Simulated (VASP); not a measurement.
Output of a VASP run:

### OSZICAR
```
       N       E                     dE             d eps       ncg     rms          rms(c)
DAV:   1     0.105691165134E+03    0.10569E+03   -0.91845E+03  1480   0.132E+03
DAV:   2    -0.127633250232E+02   -0.11845E+03   -0.11450E+03  1541   0.332E+02
DAV:   3    -0.166300489458E+02   -0.38667E+01   -0.37623E+01  1702   0.653E+01
DAV:   4    -0.166757369583E+02   -0.45688E-01   -0.45654E-01  1661   0.676E+00
DAV:   5    -0.166762322083E+02   -0.49525E-03   -0.49524E-03  1641   0.772E-01    0.158E+01
DAV:   6    -0.186014953337E+02   -0.19253E+01   -0.28948E+01  1510   0.790E+01    0.178E+01
DAV:   7    -0.148621804755E+02    0.37393E+01   -0.14857E+01  1503   0.515E+01    0.266E+00
DAV:   8    -0.148537898101E+02    0.83907E-02   -0.34871E-01  1481   0.492E+00    0.924E-01
DAV:   9    -0.148512589360E+02    0.25309E-02   -0.87771E-03  1689   0.107E+00    0.252E-01
DAV:  10    -0.148510879074E+02    0.17103E-03   -0.11281E-03  1551   0.573E-01    0.761E-02
DAV:  11    -0.148510507619E+02    0.37146E-04   -0.93001E-05  1624   0.129E-01    0.163E-02
DAV:  12    -0.148510493972E+02    0.13647E-05   -0.64283E-06  1661   0.258E-02    0.631E-03
DAV:  13    -0.148510479897E+02    0.14075E-05   -0.17530E-06  1294   0.113E-02    0.148E-03
DAV:  14    -0.148510480799E+02   -0.90189E-07   -0.16517E-07   748   0.403E-03
   1 F= -.14851048E+02 E0= -.14850770E+02  d E =-.148510E+02
       N       E                     dE             d eps       ncg     rms          rms(c)
DAV:   1    -0.149143286404E+02   -0.63281E-01   -0.68708E-01  1489   0.138E+01    0.254E+00
DAV:   2    -0.149810217608E+02   -0.66693E-01   -0.93407E-01  1504   0.149E+01    0.310E+00
DAV:   3    -0.148518513673E+02    0.12917E+00   -0.33465E-01  1497   0.901E+00    0.277E-01
DAV:   4    -0.148509015894E+02    0.94978E-03   -0.92940E-03  1511   0.716E-01    0.878E-02
DAV:   5    -0.148508393074E+02    0.62282E-04   -0.21070E-04  1597   0.189E-01    0.436E-02
DAV:   6    -0.148508357152E+02    0.35922E-05   -0.49481E-05  1531   0.787E-02    0.842E-03
DAV:   7    -0.148508334456E+02    0.22695E-05   -0.32912E-06  1580   0.163E-02    0.293E-03
DAV:   8    -0.148508331310E+02    0.31459E-06   -0.32205E-07   748   0.440E-03
   2 F= -.14850833E+02 E0= -.14850685E+02  d E =0.214949E-03
       N       E                     dE             d eps       ncg     rms          rms(c)
DAV:   1    -0.148704178764E+02   -0.19584E-01   -0.20554E-01  1484   0.764E+00    0.136E+00
DAV:   2    -0.148904470844E+02   -0.20029E-01   -0.27560E-01  1514   0.811E+00    0.171E+00
DAV:   3    -0.148518138067E+02    0.38633E-01   -0.98058E-02  1509   0.483E+00    0.167E-01
DAV:   4    -0.148515119813E+02    0.30183E-03   -0.21186E-03  1506   0.398E-01    0.395E-02
DAV:   5    -0.148515050161E+02    0.69652E-05   -0.29712E-05  1606   0.648E-02    0.219E-02
DAV:   6    -0.148515042996E+02    0.71649E-06   -0.10473E-05  1546   0.408E-02    0.232E-03
DAV:   7    -0.148515043097E+02   -0.10085E-07   -0.33053E-07   803   0.668E-03
   3 F= -.14851504E+02 E0= -.14851291E+02  d E =-.456230E-03
```

File OUTCAR:
```
------------------------ aborting loop because EDIFF is reached ----------------------------------------
  FORCE on cell =-STRESS in cart. coord.  units (eV):
  Direction    XX          YY          ZZ          XY          YZ          ZX
  --------------------------------------------------------------------------------------
  Total        0.0007954      0.0007954      0.0007954      0.0000000      0.0000000     -0.0000000
  in kB        0.0526119      0.0526119      0.0526119      0.0000000      0.0000000     -0.0000000
  external PRESSURE =       0.0526119 kB  Pullay stress =       0.0000000 kB
  volume of cell :       24.22
      direct lattice vectors                 reciprocal lattice vectors
     2.893369048  0.000000000 -0.000000000     0.345617854 -0.000000000  0.000000000
     0.000000000  2.893369048  0.000000000    -0.000000000  0.345617854 -0.000000000
    -0.000000000  0.000000000  2.893369048     0.000000000 -0.000000000  0.345617854
 POSITION                                       TOTAL-FORCE (eV/Angst)
 -----------------------------------------------------------------------------------
      0.00000      0.00000      0.00000        -0.000000     -0.000000      0.000000
      1.44668      1.44668      1.44668         0.000000      0.000000      0.000000
 -----------------------------------------------------------------------------------
    total drift:                               -0.000000      0.000000     -0.000000
  FREE ENERGIE OF THE ION-ELECTRON SYSTEM (eV)
  ---------------------------------------------------
  free  energy   TOTEN  =       -14.8515043097 eV

  energy  without entropy=      -14.8508634527  energy(sigma->0) =      -14.85129069

 reached required accuracy - stopping structural energy minimisation
```
(Selected blocks of OUTCAR.)

**POSCAR**
```
MnAs
1
    2.8986191574     0.0000000000    -0.0000000000
    0.0000000000     2.8986191574     0.0000000000
   -0.0000000000     0.0000000000     2.8986191574
Mn As
1 1
Direct
  0.0000000000   0.0000000000   0.0000000000
  0.5000000000   0.5000000000   0.5000000000
```

Problem. Reconstruct the remaining input files.

Solution. This is not unique; one that fits is the input of the run itself, PBEsol GGA, plane waves, VASP's PBE PAW potentials (set 64).

KPOINTS:
```
Automatic
0
G
 11 11 11
```

### INCAR
```
ENCUT = 400
ALGO = Normal
NSW = 60
NELM = 100
SIGMA = 0.1
LREAL = F
IBRION = 2   ! conjugate gradients
ISMEAR = 1   ! Methfessel-Paxton
LASPH = T
PREC = Accurate
LCHARG = F
LMAXMIX = 4
EDIFFG = -0.01
LWAVE = F
GGA = PS
ISIF = 3   ! ions, shape and volume
SYSTEM = MnAs
EDIFF = 1E-6
```

POTCAR, in this order: Mn_pv As (PBE.64 set). Program: vasp_std.

The structure was generated: MnAs was put into the CsCl type type (Pm-3m), which need not be its known phase. This run relaxes it. Symmetry was kept, so distortions that lower it aren't found. The start is the result of an earlier pass. The run is not spin-polarised, so no magnetic state was tried.
